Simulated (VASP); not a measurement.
# ZrC(111), strained in VASP, part 2 of 3

Wanted: how ZrC(111), strained relaxes, and what it costs to take an electron out.

VASP 6.6.1; PBEsol; plane waves and PAW (Zr_sv, C).

So far. Step 2 (Surface relaxation): The run ended after 10 ionic steps, 0.555 eV below its first step, once the forces on the free atoms met EDIFFG = -0.03.

## (3) Potential and states of the slab

A static run writes the electrostatic potential without exchange and correlation (LVHAR), which is flat in the vacuum and gives the level to count from. The dipole correction cancels the field that unlike faces would set up across the vacuum.

Contents of INCAR:

```
SYSTEM = Zr4C3
PREC = Normal
ENCUT = 400
EDIFF = 1E-06
NELM = 120
ISMEAR = -1
SIGMA = 0.1
LREAL = .FALSE.
ALGO = Fast
GGA = PS
NBANDS = 48
LASPH = .TRUE.
LORBIT = 11
LWAVE = .FALSE.
LCHARG = .TRUE.
IDIPOL = 3
LDIPOL = .TRUE.
DIPOL = 0.5 0.5 0.5
LVHAR = .TRUE.
LVACPOTAV = .TRUE.
LELF = .TRUE.
NEDOS = 1500
```

Contents of POSCAR:

```
Zr4C3
1.0
    3.2668333300      0.0000000000      0.0000000000
   -1.6334166600      2.8291606500      0.0000000000
    0.0000000000      0.0000000000     26.2532156102
Zr C
4 3
Direct
    0.6666666700      0.3333333300      0.3506395498
    0.3333333300      0.6666666700      0.4502744587
    0.0000000000      0.0000000000      0.5497255413
    0.6666666700      0.3333333300      0.6493604502
    0.0000000000      0.0000000000      0.3936362396
    0.6666666700      0.3333333300      0.5000000000
    0.3333333300      0.6666666700      0.6063637604
```

Contents of KPOINTS:

```
Automatic mesh
0
Gamma
12 12 1
0 0 0
```

PAW data sets: Zr_sv and C (PBE family, release 64).

The run is started by

```console
$ mpirun -np 2 vasp_std
```

Log:

```text
[banner, memory and clock lines left out]
running    2 mpi-ranks, on    1 nodes
 distrk:  each k-point on    2 cores,    1 groups
 distr:  one band on    1 cores,    2 groups

 POSCAR found type information on POSCAR ZrC
 POSCAR found :  2 types and       7 ions
 [... a notice as in an earlier step ...]

 LDA part: xc-table for (Slater+PW92), standard interpolation
 POSCAR, INCAR and KPOINTS ok, starting setup
 FFT: planning ... GRIDC
 FFT: planning ... GRID_SOFT
 FFT: planning ... GRID
 WAVECAR not read
 entering main loop
       N       E                     dE             d eps       ncg     rms          rms(c)
DAV:   1     0.471510013501E+03    0.47151E+03   -0.27442E+04  2136   0.929E+02
DAV:   2    -0.344179791076E+02   -0.50593E+03   -0.48613E+03  2240   0.313E+02
DAV:   3    -0.805261042919E+02   -0.46108E+02   -0.45424E+02  2792   0.701E+01
DAV:   4    -0.851059021691E+02   -0.45798E+01   -0.45601E+01  3032   0.216E+01
DAV:   5    -0.853644883834E+02   -0.25859E+00   -0.25855E+00  2672   0.422E+00    0.441E+01
RMM:   6    -0.749117370122E+02    0.10453E+02   -0.42799E+01  2392   0.177E+01    0.165E+01
RMM:   7    -0.806730395742E+02   -0.57613E+01   -0.12510E+01  2335   0.106E+01    0.148E+01
RMM:   8    -0.693286256404E+02    0.11344E+02   -0.26534E+00  2385   0.581E+00    0.732E+00
RMM:   9    -0.691700235308E+02    0.15860E+00   -0.20157E+00  2930   0.386E+00    0.191E+00
RMM:  10    -0.691842958820E+02   -0.14272E-01   -0.45192E-01  3224   0.197E+00    0.109E+00
RMM:  11    -0.691970072776E+02   -0.12711E-01   -0.15485E-01  3211   0.127E+00    0.330E-01
RMM:  12    -0.692034432411E+02   -0.64360E-02   -0.79299E-02  3340   0.755E-01    0.329E-01
RMM:  13    -0.692063990549E+02   -0.29558E-02   -0.29256E-02  3400   0.498E-01    0.138E-01
RMM:  14    -0.692081791937E+02   -0.17801E-02   -0.15240E-02  3445   0.324E-01    0.852E-02
RMM:  15    -0.692088410069E+02   -0.66181E-03   -0.56103E-03  3487   0.201E-01    0.664E-02
RMM:  16    -0.692092079955E+02   -0.36699E-03   -0.27932E-03  3496   0.145E-01    0.420E-02
RMM:  17    -0.692094245377E+02   -0.21654E-03   -0.13161E-03  3481   0.105E-01    0.876E-03
RMM:  18    -0.692095422934E+02   -0.11776E-03   -0.78653E-04  3408   0.737E-02    0.111E-02
RMM:  19    -0.692096262246E+02   -0.83931E-04   -0.40867E-04  3332   0.553E-02    0.789E-03
WARNING in EDDRMM: call to ZHEGV failed, returncode =   6  3      9
RMM:  20    -0.692096651072E+02   -0.38883E-04   -0.25561E-04  3196   0.419E-02    0.625E-03
WARNING in EDDRMM: call to ZHEGV failed, returncode =   8  4      8
RMM:  21    -0.692096907549E+02   -0.25648E-04   -0.14957E-04  3125   0.322E-02    0.443E-03
WARNING in EDDRMM: call to ZHEGV failed, returncode =   8  4     19
RMM:  22    -0.692097024998E+02   -0.11745E-04   -0.10466E-04  2983   0.251E-02    0.462E-03
RMM:  23    -0.692097074964E+02   -0.49967E-05   -0.50341E-05  2808   0.199E-02    0.567E-03
RMM:  24    -0.692097110084E+02   -0.35120E-05   -0.38486E-05  2603   0.163E-02    0.624E-03
RMM:  25    -0.692097111496E+02   -0.14113E-06   -0.71208E-06  2495   0.140E-02
|                                                                             |
|           W    W    AA    RRRRR   N    N  II  N    N   GGGG   !!!           |
|           W    W   A  A   R    R  NN   N  II  NN   N  G    G  !!!           |
|           W    W  A    A  R    R  N N  N  II  N N  N  G       !!!           |
|           W WW W  AAAAAA  RRRRR   N  N N  II  N  N N  G  GGG   !            |
|           WW  WW  A    A  R   R   N   NN  II  N   NN  G    G                |
|           W    W  A    A  R    R  N    N  II  N    N   GGGG   !!!           |
|                                                                             |
|     Did not find any points to average over, which means that no vacuum     |
|     field-free region was found. Please increase the size of  your cell     |
|     in the dimension of the dipole correction to obtain accurate            |
|     workfunction values.                                                    |
|                                                                             |

   1 F= -.69209711E+02 E0= -.69129102E+02  d E =-.161218E+00
```

It took 58 s on 2 MPI ranks of Intel Xeon Platinum 8488C (Sapphire Rapids), shared host; peak memory 0.37 GiB.

OUTCAR, selected parts (step 3):

```text
 Found     19 irreducible k-points:

   k-points           NKPTS =     19   k-points in BZ     NKDIM =     19   number of bands    NBANDS=     48

   NELECT =      60.0000    total number of electrons

 dipolmoment           0.000000      0.000000     -0.000000 electrons x Angstroem

 E-fermi :   1.5193

 k-point     1 :       0.0000    0.0000    0.0000
  band No.  band energies     occupation
    ...
     26      -0.8505      2.00000
     27       0.0783      2.00000
     28       0.0785      2.00000
     29       0.9120      1.99540
     30       1.0170      1.98693
     31       2.1363      0.00418
     32       2.3429      0.00053
     33       2.3430      0.00053
     34       3.2659      0.00000
     35       3.2659      0.00000
    ...

 k-point     2 :       0.0833   -0.0000    0.0000
  band No.  band energies     occupation
    ...
     26      -0.7008      2.00000
     27      -0.2968      2.00000
     28       0.0467      2.00000
     29       0.9767      1.99124
     30       1.0828      1.97490
     31       2.0038      0.01562
     32       2.2525      0.00131
     33       2.4756      0.00014
     34       2.9738      0.00000
     35       3.1848      0.00000
    ...

  Total        3.0859177      3.0859177     -0.5412200      0.0000000      0.0000000      0.0000000
  in kB       20.3764176     20.3764176     -3.5736937      0.0000000      0.0000000      0.0000000
  external PRESSURE =      12.3930472 kB  Pullay stress =       0.0000000 kB

 POSITION                                       TOTAL-FORCE (eV/Angst)
 -----------------------------------------------------------------------------------
      1.63342      0.94305      9.20542        -0.000000     -0.000000     -0.000812
     -0.00000      1.88611     11.82115        -0.000000      0.000000      0.004455
      0.00000      0.00000     14.43206         0.000000     -0.000000     -0.004455
      1.63342      0.94305     17.04780        -0.000000      0.000000      0.000812
      0.00000      0.00000     10.33422         0.000000     -0.000000      0.008572
      1.63342      0.94305     13.12661         0.000000      0.000000     -0.000000
     -0.00000      1.88611     15.91900        -0.000000      0.000000     -0.008572
 -----------------------------------------------------------------------------------
    total drift:                               -0.000029      0.000017     -0.000005

  FREE ENERGIE OF THE ION-ELECTRON SYSTEM (eV)
  ---------------------------------------------------
  free  energy   TOTEN  =       -69.2097111496 eV

  energy  without entropy=      -69.0484935331  energy(sigma->0) =      -69.12910234

 vacuum level on the upper side and lower side of the slab         5.981         5.981

 total charge
# of ion       s       p       d       tot
------------------------------------------
    1        2.212   5.991   1.759   9.962
    2        2.181   6.045   1.703   9.929
    3        2.181   6.045   1.703   9.929
    4        2.212   5.991   1.759   9.962
    5        0.889   1.504   0.000   2.394
    6        0.887   1.507   0.000   2.394
    7        0.889   1.504   0.000   2.394
--------------------------------------------------
tot         11.450  28.589   6.925  46.965

[... 7 parts as in an earlier step ...]

[... 6 further parts left out ...]
```

Numbers from this step:

| Property | Result |
| --- | --- |
| electronic cycles | 25 |
| free energy (TOTEN) | -69.2097 eV |
| energy at zero smearing | -69.1291 eV |
| Fermi energy | 1.519 eV |
| DOS at the Fermi level | 4.908 states/eV/cell |
| dipole moment | 0, 0, 0 e·Å |
| vacuum levels | 5.995, 5.995 eV |
| work functions of the upper and lower face | 4.475, 4.475 eV |

The density of states has structure finer than the step of the table below, so its rows give means over 1 eV, whole bins alone (the curve runs from -12.0 to 7.92 eV). Peaks (eV: height): total -2.8: 11.1, -0.2: 5.17, 2.7: 5.89, 4.2: 7.91; Zr s -10.1: 0.180, -4.2: 0.349, -3.4: 0.234, 6.5: 0.212; Zr p -9.8: 0.239, -4.2: 0.119, -2.7: 0.474, 0.2: 0.180; Zr d -2.9: 3.19, 2.7: 3.33, 4.2: 5.14, 5.8: 2.42; C s -9.9: 2.19.

Means over bins of 0.084 eV. Table of density of states by energy, zero at the Fermi level; means over each step; values in states/eV/cell:

```csv
energy (eV),total,Zr s,Zr p,Zr d,C s,C p
-11,0.519,0.0546,0.0175,0.0129,0.196,8.9e-4
-10,4.02,0.135,0.184,0.394,1.70,0.00584
-9,1.44,0.0324,0.0904,0.113,0.632,0.00374
-8,0.00185,5.9e-6,1.0e-4,8.6e-5,8.2e-4,0
-7,0,0,0,0,0,0
-6,0.0830,0.0102,5.7e-4,0.0153,1.5e-4,0.0148
-5,1.67,0.165,0.0290,0.337,0.0104,0.327
-4,3.36,0.241,0.0894,0.726,0.0274,0.721
-3,9.18,0.135,0.347,2.60,0.0217,2.29
-2,3.57,0.0176,0.125,1.13,0.0117,0.817
-1,1.77,0.0179,0.0349,0.699,0.00557,0.224
0,4.77,0.0562,0.158,1.90,0.00988,0.161
1,2.84,0.00974,0.0495,1.42,0.00376,0.206
2,4.10,0.0207,0.0557,2.20,0.0120,0.295
3,4.67,0.0374,0.0453,2.81,0.0209,0.320
4,6.36,0.0512,0.0417,4.18,0.0374,0.454
5,6.25,0.0973,0.0342,3.94,0.0466,0.516
6,3.66,0.120,0.0424,1.97,0.0794,0.265
7,3.09,0.125,0.0670,1.50,0.155,0.281
```

The planar average of the electrostatic potential oscillates, so the rows of the table below give means over windows of 1 Å about each position, cut where the curve ends. Its maxima inside the range that stand out by 2 % of the span (Å: eV): 10.9: -4.49, 13.1: -5.93, 15.4: -4.49. Its minima: 9.2: -17.7, 11.8: -17.4, 14.5: -17.4, 17.0: -17.7.

Zero at the Fermi level. The planar average of the electrostatic potential by height; means over each step:

```csv
height (Å),planar average of the electrostatic potential (eV)
0,4.48
1,4.48
2,4.48
3,4.48
4,4.47
5,4.47
6,4.38
7,3.70
8,-0.757
9,-15.0
10,-10.1
11,-7.72
12,-14.8
13,-6.57
14,-12.6
15,-10.4
16,-7.92
17,-15.9
18,-4.00
19,3.20
20,4.31
21,4.46
22,4.47
23,4.48
24,4.48
25,4.48
26,4.48
```

Density of states in the PAW spheres, an atom over height of the layer and energy from the Fermi level.

Ten even steps from '_' (0.00 states/eV) to '@' (0.97 states/eV), each cell a mean:
```
@@__::__::__@@
@@__::__::__@@
**__::__::__**
::__..__..__::
..__......__..
..__..::..__..
....------....
====##%%##====
%%@@@@@@@@@@%%
##%%%%++%%%%##
--==--..--==--
::::......::::
----::..::----
....::..::....
____......____
______________
______________
______________
______________
______________
______________
______________
```
Columns: height of the layer (Å) from 9.2 to 17 (not evenly spaced); rows upwards: energy from the Fermi level (eV) from -7.9 to 0.5.

ELF in the ca plane at fractional y = 0.333, with atoms of Zr and C within 0.2 Å of it. It is the smooth field of the valence electrons, not physical close to the nuclei.

Values, 5 rows by 16 columns, each cell a mean:
```
0.00 0.00 0.00 0.01 0.13 0.20 0.18 0.64 0.34 0.25 0.34 0.72 0.44 0.21 0.29 0.64
0.00 0.00 0.00 0.03 0.14 0.14 0.28 0.78 0.48 0.25 0.58 0.39 0.64 0.28 0.36 0.79
0.00 0.00 0.00 0.02 0.14 0.19 0.18 0.64 0.34 0.25 0.36 0.70 0.45 0.22 0.31 0.64
0.00 0.00 0.00 0.01 0.23 0.40 0.28 0.21 0.53 0.32 0.24 0.32 0.23 0.26 0.57 0.25
0.00 0.00 0.00 0.02 0.14 0.45 0.29 0.21 0.54 0.32 0.23 0.29 0.24 0.27 0.58 0.23
```
Columns run along c (16.0 Å, from fractional 0.07 to 0.68 of the cell), rows up along a (3.3 Å). Atoms in or near the plane, at fractional coordinates: Zr at (0.35, 0.67), Zr at (0.65, 0.67), C at (0.50, 0.67).

Electrostatic potential energy in the ca plane at fractional y = 0.333, with atoms of Zr and C within 0.2 Å of it. With pseudopotentials it is smooth inside the atoms' cores, unlike the true potential.

Ten even steps from '0' (-58 eV) to '9' (6 eV), each cell a mean:
```
99999999999999999985335899988888888889987434
99999999999999999861001589999853379999983000
99999999999999999850000489999835369999972000
99999999999999999862002689999863479999984100
99999999999999999986446899988888888889987545
99999999999999999998888999876789987678999888
99999999999999999999999998865789986578899999
99999999999999999998888999877899987778999888
```
Columns run along c (16.0 Å, from fractional 0.07 to 0.68 of the cell; values clipped at the 3rd and 97th percentile), rows up along a (3.3 Å). Atoms in or near the plane, at fractional coordinates: Zr at (0.35, 0.67), Zr at (0.65, 0.67), C at (0.50, 0.67).

Valence density in the ca plane at fractional y = 0.333, with atoms of Zr and C within 0.2 Å of it. It is the smooth field of the valence electrons, not physical close to the nuclei.

Ten steps, logarithmic in the rise over the least value, from '0' (0.0 e/Å³) to '9' (5.6 e/Å³), each cell a mean:
```
00000000000000001135776433333455544333345676
00000000000000001248998532223567754322346898
00000000000000001258998632223567764322247999
00000000000000001247997532233567654322346898
00000000000000001135665433333455544333345666
00000000000000001122344444445433344444444433
00000000000000001112334444455433345554444332
00000000000000001123344444444434344444444443
```
Columns run along c (16.0 Å, from fractional 0.07 to 0.68 of the cell), rows up along a (3.3 Å). Atoms in or near the plane, at fractional coordinates: Zr at (0.35, 0.67), Zr at (0.65, 0.67), C at (0.50, 0.67).

The density of states holds every band computed, so its fall toward the upper end of the range is no gap.

The map of layer states is cut here 0.5 eV above the Fermi level, so it leaves out the states above that.

The vacuum level lies 4.48 eV above the Fermi level at the upper face; both faces agree, as the slab has next to no dipole.

The program found no field-free point at its default tolerance, and its printed vacuum level lies off the flat part of the planar average, by -0.01 eV at the upper face; the levels here are read from the flat part.

On this mesh the fine structure of the density of states is sampling noise, and high empty states may be cut by the number of bands.

[end of part 2 of 3]

[Lines on the potential files, build, host, timing and source positions are cut from VASP's logs without a mark.]

[Logs are printed without paths, hosts, clocks, repeated set-up lines and the standing remarks that a program may print on its own settings, such as how far it seeks lower states.]

[Hosts, paths, dates, database ids (printed as entryN), source tags and the programs' standing remarks are cut or masked in the printed files.]

[In band tables of VASP the shares of atoms and orbitals are scaled to a sum of 1 inside the atoms' spheres.]

[Runs that stopped without an error message from VASP are left out.]
